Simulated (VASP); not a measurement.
A (110) film of GaN (zinc blende) is held to a substrate: both in-plane axes are strained alike, while the normal axis and the ions relax (no surfaces; a periodic cell). The unstrained cell:

```
GaN
1.0
    4.49562     0.00000     0.00000
    0.00000     3.17995     0.00000
    0.00000     0.00000     3.17995
Ga N
2 2
Direct
  0.00000   0.00000   0.00000
  0.50000   0.50000   0.50000
  0.25000   0.00000   0.50000
  0.75000   0.50000   0.00000
```

Method: PBEsol GGA, VASP's PBE PAW potentials (set 64) (plane waves; VASP). The films relaxed at 620 eV, and energies and bands are at 520 eV on a 5×7×7 Γ-centred mesh. The normal strain counts from the row without strain; gaps come from mesh and path in this cell's own zone, into which the crystal's zone is folded, and 0.00 means none. mBJ runs use the same cells.

| in-plane strain (%) | strain along the normal (%) | E over the lowest row (meV/atom) | gap, PBEsol (eV) | gap, mBJ (eV) |
|---|---|---|---|---|
| -3 | [?] | [?] | [?] | [?] |
| -2 | +1.24 | 11.9 | 1.80 | 2.98 |
| -1 | +0.57 | 3.0 | 1.78 | 2.96 |
| +0 | +0.00 | 0.0 | [?] | [?] |
| +1 | -0.51 | 2.8 | 1.57 | 2.76 |
| +2 | -1.00 | 11.1 | 1.40 | 2.60 |
| +3 | -1.46 | 24.7 | 1.23 | 2.44 |

Task: Complete the blanks.

Result: 
- -3, strain along the normal (%): +1.94
- -3, E over the lowest row (meV/atom): 26.8
- -3, gap, PBEsol (eV): 1.81
- -3, gap, mBJ (eV): 2.98
- +0, gap, PBEsol (eV): 1.73
- +0, gap, mBJ (eV): 2.91

Runs of the series that failed, ran out of time, didn't relax or are held back are left out.

The compound is GaN in the zinc blende structure, a metastable form; wurtzite is the usual one.
